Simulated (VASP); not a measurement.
# Si31C32 (a cell with a defect) in VASP: a series of runs

The runs below take Si31C32 (a cell with a defect) through single point, with HSE06.

All numbers are computed with VASP 6.6.1; they aren't measurements. Logs are shortened: lines on timing, memory, paths and dates and some standing lists are left out, and cuts for length are marked.

## 1. The cell of the first run

The cell holds a defect, 63 atoms: a = 8.658 Å, b = 8.658 Å, c = 8.658 Å, α = 90.00°, β = 90.00°, γ = 90.00°.

## 2. Single point, HSE06, collinear spin

The input, POSCAR:

```
Si31C32
1.0
    8.6579454700      0.0000000000      0.0000000000
    0.0000000000      0.0000000000     -8.6579454700
    0.0000000000      8.6579454700      0.0000000000
Si C
31 32
Direct
   -0.0002033137     -0.0001117878     -0.0005820477
   -0.0023935085      0.2492463775      0.2487761177
    0.2491603694     -0.0023097044      0.2487786594
    0.2491603694      0.2492489193     -0.0027799643
   -0.0014094743     -0.0013123272      0.5010241484
   -0.0011657714      0.2493942754      0.7495509399
    0.2492991217     -0.0010706802      0.7495521714
    0.2385335598      0.2386072441      0.5078459655
   -0.0014094743      0.5014944083     -0.0017825871
   -0.0011657714      0.7500211998      0.2489240156
    0.2385335598      0.5083162254      0.2381369843
    0.2492991217      0.7500224313     -0.0015409400
    0.0002153814      0.5003951299      0.4999248700
    0.0020267720      0.7499241298      0.7494538699
    0.2565772103      0.4988476461      0.7452933695
    0.2565772103      0.7457636294      0.4983773862
    0.5014072621     -0.0013196699     -0.0017899298
    0.5082362398      0.2385930600      0.2381228001
    0.7499305260     -0.0010684402      0.2489226855
    0.7499305260      0.2493929454     -0.0015387001
    0.5003050097      0.0003012093      0.4999207300
    0.4987642402      0.2566609226      0.7452900628
    0.7498382167      0.0021132161      0.7494597046
    0.7456735650      0.2566641882      0.4983745422
    0.5003050097      0.5003909898     -0.0001690506
    0.4987642402      0.7457603226      0.2561906628
    0.7456735650      0.4988448020      0.2561939284
    0.7498382167      0.7499299645      0.0016429562
    0.5048127073      0.7500517865      0.7495815266
    0.7499559455      0.5048999735      0.7495777480
    0.7499559455      0.7500480079      0.5044297136
    0.1228801002      0.1229655746      0.3716934019
    0.1228801002      0.3721636618      0.1224953147
    0.3720661982      0.1229681217      0.1224978618
    0.1243076247      0.1244010134      0.8733620005
    0.1253296605      0.3760374185      0.6242771971
    0.3759586791      0.1254114769      0.6242830255
    0.3751902707      0.3752736954      0.8753153232
    0.1253296605      0.6247474570      0.3755671586
    0.1243076247      0.8738322604      0.1239307535
    0.3759586791      0.6247532853      0.1249412171
    0.3751902707      0.8757855831      0.3748034356
    0.1283355403      0.6241663582      0.8716673839
    0.1283355403      0.8721376438      0.6236960983
    0.3956583823      0.6131113264      0.6126410666
    0.3756352668      0.8735153940      0.8730451341
    0.6246577793      0.1254254991      0.3755725880
    0.6246577793      0.3760428479      0.1249552393
    0.8737382886      0.1244047720      0.1239345122
    0.8757020134      0.3752738084      0.3748035486
    0.6240783077      0.1284256941      0.8716715870
    0.6130249820      0.3957478702      0.6126399412
    0.8720437221      0.1284244675      0.6236986524
    0.8734150432      0.3757304978      0.8730472988
    0.6130249820      0.6131102011      0.3952776103
    0.6240783077      0.8721418469      0.1279554342
    0.8720437221      0.6241689123      0.1279542076
    0.8734150432      0.8735175587      0.3752602379
    0.5361312669      0.5362286088      0.5357583489
    0.6257959067      0.6258881954      0.8763546391
    0.6257959067      0.8768248989      0.6254179355
    0.8767340746      0.6258855510      0.6254152912
    0.8749573142      0.8750464618      0.8745762020
```

The input, INCAR.step1:

```
SYSTEM = Si31C32
ALGO = Normal
EDIFF = 1E-5
ENCUT = 520
GGA = PE
ISIF = 2
ISMEAR = -1
ISPIN = 2
LASPH = .TRUE.
LCHARG = .FALSE.
LORBIT = 11
LREAL = Auto
LUSENCCL = .FALSE.
LWAVE = .TRUE.
MAGMOM = 0 0 0 0 0 0 0 -0.02 0 0 -0.02 0 0 0 0 0 0 -0.02 0 0 0 0 0 0 0 0 0 0 0.01 0.01 0.01 0.02 0.02 0.02 0 0 0 0 0 0 0 0 0 0 0 0 0 0 0 0 0 0 0 0 0 0 0 0 0.17 0 0 0 0.01
NBANDS = 167
NELECT = 251.0
NELM = 150
NUPDOWN = 1.0
PREC = Accurate
SIGMA = 0.01
```

The input, INCAR.step2:

```
SYSTEM = Si31C32
ALGO = Normal
EDIFF = 1E-6
ENCUT = 520
GGA = PE
HFSCREEN = 0.2079
ISIF = 2
ISMEAR = -1
ISPIN = 2
ISTART = 1
LASPH = .TRUE.
LCHARG = .FALSE.
LHFCALC = .TRUE.
LORBIT = 11
LREAL = Auto
LUSENCCL = .FALSE.
LWAVE = .FALSE.
MAGMOM = 0 0 0 0 0 0 0 -0.02 0 0 -0.02 0 0 0 0 0 0 -0.02 0 0 0 0 0 0 0 0 0 0 0.01 0.01 0.01 0.02 0.02 0.02 0 0 0 0 0 0 0 0 0 0 0 0 0 0 0 0 0 0 0 0 0 0 0 0 0.17 0 0 0 0.01
NBANDS = 167
NELECT = 251.0
NELM = 150
NUPDOWN = 1.0
PREC = Accurate
PRECFOCK = Fast
SIGMA = 0.01
```

The input, KPOINTS:

```
k-points
0
G
  1 1 1
  0 0 0
```

Potentials or basis: VASP PAW PBE potentials, release 64 (Si, C).

The run is started by

```bash
cat potpaw_PBE.64/Si/POTCAR potpaw_PBE.64/C/POTCAR > POTCAR
cp INCAR.step1 INCAR
mpirun -np 1 vasp_gam > vasp.out
cp INCAR.step2 INCAR
mpirun -np 1 vasp_gam > vasp.out
```

OUTCAR:

```text
SYSTEM = Si31C32
   EDIFF = 1E-6
   ENCUT = 520
   GGA = PE
   HFSCREEN = 0.2079
   ISIF = 2
   ISMEAR = -1
   ISPIN = 2
   ISTART = 1
   LASPH = .TRUE.
   LHFCALC = .TRUE.
   LORBIT = 11
   LREAL = Auto
   NELECT = 251.0
   NELM = 150
   NUPDOWN = 1.0
   PREC = Accurate
   PRECFOCK = Fast

 ion  position               nearest neighbor table
   1  1.000  1.000  0.999-  63 1.87  40 1.87  35 1.87  49 1.87   2 3.05   3 3.05   4 3.05  12 3.06
                             7 3.06  19 3.06  20 3.06   6 3.06  10 3.06  23 3.06  28 3.06  14 3.06
   2  0.998  0.249  0.249-  49 1.87  50 1.87  32 1.87  33 1.87  19 3.05  20 3.05   1 3.05   8 3.06
                            11 3.06  24 3.07  27 3.07  13 3.08   5 3.08   9 3.08   3 3.08   4 3.08
   3  0.249  0.998  0.249-  40 1.87  42 1.87  34 1.87  32 1.87  12 3.05  10 3.05   1 3.05  18 3.06
                             8 3.06  16 3.07  26 3.07  21 3.08   5 3.08  17 3.08   2 3.08   4 3.08
   4  0.249  0.249  0.997-  35 1.87  38 1.87  34 1.87  33 1.87   7 3.05   6 3.05   1 3.05  18 3.06
                            11 3.06  15 3.07  22 3.07  25 3.08   9 3.08  17 3.08   2 3.08   3 3.08
   5  0.999  0.999  0.501-  58 1.88  32 1.89  53 1.89  44 1.89   8 2.94  23 3.04  14 3.04  31 3.04
                             6 3.06   7 3.06  19 3.07  10 3.07   2 3.08   3 3.08  24 3.13  16 3.13
   6  0.999  0.249  0.750-  53 1.87  35 1.87  54 1.88  36 1.89   8 2.95  23 3.04  20 3.05   4 3.05
                             5 3.06   1 3.06  13 3.06   9 3.07   7 3.07  30 3.09  24 3.09  15 3.11
   7  0.249  0.999  0.750-  44 1.87  35 1.87  46 1.88  37 1.89   8 2.95  14 3.04  12 3.05   4 3.05
                             5 3.06   1 3.06  21 3.06  17 3.07   6 3.07  29 3.09  16 3.09  22 3.11
   8  0.239  0.239  0.508-  37 1.84  36 1.84  32 1.84   5 2.94   7 2.95   6 2.95  22 3.05  15 3.05
                             3 3.06   2 3.06  21 3.07  13 3.07
   9  0.999  0.501  0.998-  54 1.88  33 1.89  57 1.89  43 1.89  11 2.94  28 3.04  14 3.04  30 3.04
[... 70 lines left out ...]
  57  0.872  0.624  0.128-  10 1.87  28 1.87   9 1.89  27 1.90
  58  0.873  0.874  0.375-  19 1.88  10 1.88   5 1.88  31 1.88
  59  0.536  0.536  0.536-  45 1.54  52 1.54  55 1.54
  60  0.626  0.626  0.876-  29 1.86  30 1.86  28 1.87  25 1.87
  61  0.626  0.877  0.625-  29 1.86  31 1.86  23 1.87  21 1.87
  62  0.877  0.626  0.625-  30 1.86  31 1.86  14 1.87  13 1.87
  63  0.875  0.875  0.875-   1 1.87  28 1.89  23 1.89  14 1.89

  LATTYP: Found a simple cubic cell.
 ALAT       =     8.6579454700

  Lattice vectors:

 A1 = (   8.6579454700,   0.0000000000,   0.0000000000)
 A2 = (   0.0000000000,   0.0000000000,  -8.6579454700)
 A3 = (   0.0000000000,   8.6579454700,   0.0000000000)

Analysis of symmetry for initial positions (statically):
=====================================================================
 Subroutine PRICEL returns:
 Original cell was already a primitive cell.

 Routine SETGRP: Setting up the symmetry group for a
 simple cubic supercell.

 Subroutine GETGRP returns: Found  2 space group operations
 (whereof  1 operations were pure point group operations)
 out of a pool of 48 trial point group operations.

The static configuration has the point symmetry C_1 .
 The point group associated with its full space group is C_1h.

Analysis of symmetry for dynamics (positions and initial velocities):
=====================================================================
 Subroutine PRICEL returns:
 Original cell was already a primitive cell.

 Routine SETGRP: Setting up the symmetry group for a
 simple cubic supercell.

 Subroutine GETGRP returns: Found  2 space group operations
 (whereof  1 operations were pure point group operations)
 out of a pool of 48 trial point group operations.

The dynamic configuration has the point symmetry C_1 .
 The point group associated with its full space group is C_1h.

Analysis of structural, dynamic, and magnetic symmetry:
=====================================================================
 Subroutine PRICEL returns:
 Original cell was already a primitive cell.

 Routine SETGRP: Setting up the symmetry group for a
 simple cubic supercell.
[... 221 lines left out ...]
   IALGO  =     38    algorithm
   IMIX   =      1    mixing-type and parameters
     AMIX     =   0.40;   BMIX     =  1.00
     AMIX_MAG =   1.60;   BMIX_MAG =  1.00
  volume/ion in A,a.u.               =      10.30        69.52
  Fermi-wavevector in a.u.,A,eV,Ry     =   1.192755  2.253980 19.356524  1.422664
  Thomas-Fermi vector in A             =   2.328786
   LORBIT       =     11    0 simple, 1 ext, 2 COOP (PROOUT), +10 PAW based schemes
   GGA     = PE    functional components
   LHFCALC =     T    Hartree Fock is set to
   PRECFOCK=fast      Normal, Fast or Accurate (Low or Medium for compatibility)
   ENCUT4O =  -1.0   cutoff for four orbital integrals eV
   NKREDX  =     1    reduce k-point grid by
   NKREDY  =     1    reduce k-point grid by
   NKREDZ  =     1    reduce k-point grid by
   AEXX    =    0.2500 exact exchange contribution
   HFSCREEN=    0.2079 screening length (either q_TF or 0.3 A-1)
   HFSCREENC=   0.2079 screening length for correlation (either q_TF or 0.3 A-1)
   ENCUTFOCK=  -1.0 apply spherical cutoff to Coloumb kernel
   IVDW    =     0    specifies the selected vdW correction
   LEPSILON=     F    determine dielectric tensor
   LRPA    =     F    only Hartree local field effects (RPA)
 spin polarized calculation
  energy-cutoff  :      520.00
  volume of cell :      649.00
 maximum number of plane-waves:      8731
  NGX = 36; NGY = 36; NGZ = 36

 number of electron     251.0000015 magnetization       1.0000000

 Free energy of the ion-electron system (eV)
  ---------------------------------------------------
  ext. energy  EPLUGINS =         0.00000000
  ---------------------------------------------------
  free energy    TOTEN  =      -551.62390387 eV

  energy without entropy =     -551.62390387  energy(sigma->0) =     -551.62390387

 E-fermi :   7.5401     XC(G=0):  -9.3334

 val. band max:        9.1276758356   @ k =   0.0000   0.0000   0.0000
 cond. band min:       9.8987941370   @ k =   0.0000   0.0000   0.0000
 fundamental gap:      0.7711183014
 Fermi energy:         9.4051161845

 spin component 1

 k-point     1 :       0.0000    0.0000    0.0000
  band No.  band energies     occupation
      1      -9.9375      1.00000
      2      -9.0179      1.00000
      3      -7.9265      1.00000
      4      -7.9264      1.00000
      5      -7.9040      1.00000
      6      -7.9039      1.00000
[... 129 lines left out ...]
    136      12.7680      0.00000
    137      12.7681      0.00000
 Fermi energy:         7.5401067106

 spin component 2

 k-point     1 :       0.0000    0.0000    0.0000
  band No.  band energies     occupation
      1      -9.8316      1.00000
      2      -8.8898      1.00000
      3      -7.9065      1.00000
      4      -7.9065      1.00000
      5      -7.8877      1.00000
      6      -7.8876      1.00000
[... 129 lines left out ...]
    136      12.8109      0.00000
    137      12.8110      0.00000
 [bands above 137 left out]

------------------------ aborting loop because EDIFF is reached ----------------------------------------

  FORCE on cell =-STRESS in cart. coord.  units (eV):
  Direction    XX          YY          ZZ          XY          YZ          ZX
  --------------------------------------------------------------------------------------
  -------------------------------------------------------------------------------------
  Total      -10.7164003    -10.7185292    -10.7185292      7.3262387     -7.3254135     -7.3262421
  in kB      -26.4554389    -26.4606944    -26.4606944     18.0861909    -18.0841537    -18.0861992
  external PRESSURE =     -26.4589426 kB  Pullay stress =       0.0000000 kB

 VOLUME and BASIS-vectors are now :
 -----------------------------------------------------------------------------
  energy-cutoff  :      520.00
  volume of cell :      649.00
      direct lattice vectors                 reciprocal lattice vectors
     8.657945470  0.000000000  0.000000000     0.115500843 -0.000000000  0.000000000
     0.000000000  0.000000000 -8.657945470     0.000000000  0.000000000 -0.115500843
     0.000000000  8.657945470  0.000000000    -0.000000000  0.115500843  0.000000000

 POSITION                                       TOTAL-FORCE (eV/Angst)
 -----------------------------------------------------------------------------------
      8.65619      8.65291     -8.65698         0.006828      0.008582     -0.008582
      8.63722      2.15389     -2.15796         0.025026     -0.036715      0.036715
      2.15722      2.15391     -8.63795        -0.038809     -0.037483     -0.025415
      2.15722      8.63388     -2.15798        -0.038809      0.025415      0.037483
      8.64574      4.33784     -8.64658         0.059158     -0.082795     -0.058877
      8.64785      6.48957     -2.15924         0.001872      0.041973      0.070826
[... 55 lines left out ...]
      7.59072      5.41481     -5.41888         0.043506      0.028437     -0.028437
      7.57533      7.57203     -7.57610        -0.001002     -0.003888      0.003888
 -----------------------------------------------------------------------------------
    total drift:                                0.024937      0.003552     -0.003667

  FREE ENERGIE OF THE ION-ELECTRON SYSTEM (eV)
  ---------------------------------------------------
  free  energy   TOTEN  =      -551.6239038746 eV

  energy  without entropy=     -551.6239038746  energy(sigma->0) =     -551.62390387

 total charge

# of ion       s       p       d       tot
------------------------------------------
    1        0.710   0.999   0.000   1.708
    2        0.711   1.000   0.000   1.711
    3        0.711   1.000   0.000   1.711
    4        0.711   1.000   0.000   1.711
    5        0.708   0.978   0.000   1.686
    6        0.712   0.994   0.000   1.706
[... 55 lines left out ...]
   62        0.836   1.753   0.000   2.589
   63        0.837   1.727   0.000   2.564
--------------------------------------------------
tot         48.897  85.640   0.000 134.537

 magnetization (x)

# of ion       s       p       d       tot
------------------------------------------
    1        0.000   0.003   0.000   0.003
    2       -0.000  -0.000   0.000  -0.000
    3       -0.000  -0.000   0.000  -0.000
    4       -0.000  -0.000   0.000  -0.000
    5        0.000   0.004   0.000   0.004
    6        0.001   0.003   0.000   0.004
[... 55 lines left out ...]
   62       -0.000  -0.002   0.000  -0.002
   63        0.003   0.000   0.000   0.003
--------------------------------------------------
tot          0.083   0.259   0.000   0.342
```

It took 10 min on 1 × NVIDIA H100 80GB with 1 thread of Intel Xeon Platinum 8481C at 2.70GHz (Sapphire Rapids), shared host; peak memory 1.5 GiB.

Results:

```
Free energy                                           : -551.6239 eV
Largest force                                         : 0.877 eV/Å
Net moment                                            : 1.00 μB per cell
Site moments                                          : Si +0.00, -0.00, +0.01 (each value once); C +0.01, -0.00, +0.00, -0.01, +0.17 (each value once) μB
Valence electrons inside the program's atomic spheres : Si 1.71, 1.69, 1.68, 1.70 (each value once); C 2.57, 2.58, 2.59, 2.56, 2.50, 2.36 (each value once)
```

Forces in eV/Å, atoms in the order of the input:
```
Si   0.007  0.009 -0.009
Si   0.025 -0.037  0.037
Si  -0.039 -0.037 -0.025
Si  -0.039  0.025  0.037
Si   0.059 -0.083 -0.059
Si   0.002  0.042  0.071
Si  -0.071  0.042 -0.002
Si   0.283 -0.777 -0.285
Si   0.059  0.059  0.083
Si   0.002 -0.071 -0.042
Si   0.283  0.285  0.777
Si  -0.071  0.002 -0.042
Si  -0.110  0.018 -0.018
Si  -0.019 -0.012  0.012
Si  -0.002  0.044 -0.082
Si  -0.002  0.082 -0.044
Si  -0.084  0.059 -0.059
Si  -0.778  0.286 -0.286
Si   0.041 -0.070 -0.002
Si   0.041  0.002  0.070
Si   0.018  0.019  0.109
Si   0.081  0.045  0.001
Si  -0.013 -0.013  0.018
Si   0.044  0.083  0.001
Si   0.018 -0.109 -0.019
Si   0.081 -0.001 -0.045
Si   0.044 -0.001 -0.083
Si  -0.013 -0.018  0.013
Si   0.022 -0.080  0.080
Si  -0.079 -0.080 -0.024
Si  -0.079  0.024  0.080
C   -0.036  0.238  0.037
C   -0.036 -0.037 -0.238
C    0.241 -0.038  0.038
C   -0.001 -0.013  0.000
C    0.217 -0.159  0.087
C   -0.090 -0.160 -0.217
C    0.015 -0.017 -0.014
C    0.217 -0.087  0.159
C   -0.001  0.000  0.013
C   -0.090  0.217  0.160
C    0.015  0.014  0.017
C    0.029 -0.017 -0.018
C    0.029  0.018  0.017
C   -0.090  0.118 -0.118
C    0.022 -0.026  0.026
C   -0.159 -0.088 -0.214
C   -0.159  0.214  0.088
C   -0.011 -0.003  0.003
C   -0.019  0.013 -0.013
C    0.018 -0.017 -0.029
C    0.117  0.118  0.088
C   -0.016  0.017 -0.029
C   -0.023 -0.026 -0.021
C    0.117 -0.088 -0.118
C    0.018  0.029  0.017
C   -0.016  0.029 -0.017
C   -0.023  0.021  0.026
C   -0.099 -0.101  0.101
C    0.030  0.042 -0.029
C    0.030  0.029 -0.042
C    0.044  0.028 -0.028
C   -0.001 -0.004  0.004
```

Caveat: the k points lie up to 0.73 Å⁻¹ apart; the cell carries a net charge on a neutralising background, which shifts energy and pressure; the cell is charged against a uniform background, so pressure and absolute levels hang on convention; the PAW data sets were made with another functional, which shifts forces and pressure a little; the total moment is fixed, so each spin has its own Fermi level.

(Part 1 of 3 ends here.)
